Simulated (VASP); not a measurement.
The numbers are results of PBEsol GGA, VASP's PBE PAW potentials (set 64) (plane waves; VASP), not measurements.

A VASP calculation is set up with these files.

### KPOINTS
```
Automatic
0
G
9 9 5
```

**POSCAR**
```
SiC
1
    1.5385284524    -2.6648092055     0.0000000000
    1.5385284524     2.6648092055     0.0000000000
    0.0000000000     0.0000000000     5.0519806083
Si C
2 2
Direct
  0.6666670000   0.3333330000   0.4375000000
  0.3333330000   0.6666670000   0.9375000000
  0.6666670000   0.3333330000   0.9375000000
  0.3333330000   0.6666670000   0.4375000000
```

**INCAR**
```
! general
SYSTEM    =  SiC
PREC      =  Accurate
ENCUT     =  520
LREAL     =  .FALSE.
LASPH     =  .TRUE.

! electronic loop
EDIFF     =  1E-7   ! SCF stop (eV)
NELM      =  100
ALGO      =  Normal

! smearing
ISMEAR    =  0   ! Gaussian
SIGMA     =  0.01   ! width (eV)

! functional
GGA       =  PS   ! PBEsol

! ions
ISIF      =  2

! output
LWAVE     =  .FALSE.
LCHARG    =  .FALSE.

! other
LCALCPOL  =  .TRUE.
DIPOL     =  0.123 0.137 0.151
```

POTCAR, in this order: Si C (PBE.64 set). Program: vasp_std.

Output of the run:

File OSZICAR:
```
       N       E                     dE             d eps       ncg     rms          rms(c)
DAV:   1     0.357083198111E+02    0.35708E+02   -0.74583E+03   864   0.119E+03
DAV:   2    -0.312266710147E+02   -0.66935E+02   -0.61125E+02  1220   0.192E+02
DAV:   3    -0.342749452474E+02   -0.30483E+01   -0.30270E+01  1140   0.412E+01
DAV:   4    -0.343119878949E+02   -0.37043E-01   -0.37002E-01  1092   0.525E+00
DAV:   5    -0.343126293482E+02   -0.64145E-03   -0.64118E-03  1136   0.638E-01    0.136E+01
DAV:   6    -0.300924192476E+02    0.42202E+01   -0.11941E+01  1028   0.222E+01    0.594E+00
DAV:   7    -0.299428241638E+02    0.14960E+00   -0.96461E-01  1096   0.673E+00    0.253E+00
DAV:   8    -0.299128107763E+02    0.30013E-01   -0.53812E-02   988   0.175E+00    0.539E-01
DAV:   9    -0.299107380662E+02    0.20727E-02   -0.58627E-03  1076   0.582E-01    0.147E-01
DAV:  10    -0.299108506844E+02   -0.11262E-03   -0.42698E-04   988   0.164E-01    0.532E-02
DAV:  11    -0.299108579679E+02   -0.72834E-05   -0.26583E-05  1080   0.472E-02    0.107E-02
DAV:  12    -0.299108576357E+02    0.33214E-06   -0.31951E-06  1016   0.124E-02    0.118E-03
DAV:  13    -0.299108577316E+02   -0.95835E-07   -0.10713E-07   736   0.276E-03
   1 F= -.29910858E+02 E0= -.29910858E+02  d E =-.591197E-29
```

**OUTCAR**
```
------------------------ aborting loop because EDIFF is reached ----------------------------------------
  FORCE on cell =-STRESS in cart. coord.  units (eV):
  Direction    XX          YY          ZZ          XY          YZ          ZX
  --------------------------------------------------------------------------------------
  Total        4.3765347      4.3765339     -0.1848396      0.0000000     -0.0000000      0.0000000
  in kB      169.2690814    169.2690506     -7.1489519      0.0000000     -0.0000000      0.0000000
  external PRESSURE =     110.4630600 kB  Pullay stress =       0.0000000 kB
  volume of cell :       41.43
      direct lattice vectors                 reciprocal lattice vectors
     1.538528452 -2.664809206  0.000000000     0.324985865 -0.187630694  0.000000000
     1.538528452  2.664809206  0.000000000     0.324985865  0.187630694  0.000000000
     0.000000000  0.000000000  5.051980608     0.000000000  0.000000000  0.197942169
 POSITION                                       TOTAL-FORCE (eV/Angst)
 -----------------------------------------------------------------------------------
      1.53853     -0.88827      2.21024        -0.000000      0.000000     -0.000000
      1.53853      0.88827      4.73623         0.000000     -0.000000     -0.000000
      1.53853     -0.88827      4.73623        -0.000000     -0.000000      0.000000
      1.53853      0.88827      2.21024         0.000000      0.000000     -0.000000
 -----------------------------------------------------------------------------------
    total drift:                                0.000000      0.000383      0.000003
  FREE ENERGIE OF THE ION-ELECTRON SYSTEM (eV)
  ---------------------------------------------------
  free  energy   TOTEN  =       -29.9108577316 eV

  energy  without entropy=      -29.9108577316  energy(sigma->0) =      -29.91085773

            Ionic dipole moment: p[ion]=(    -6.40028    -0.59692     2.95036 ) |e| Angst

 Total electronic dipole moment: p[elc]=(    -0.00001     0.00000     5.05198 ) |e| Angst
```
(Selected blocks of OUTCAR.)

The compound is SiC in the wurtzite structure, the rare 2H polytype. It was relaxed first.
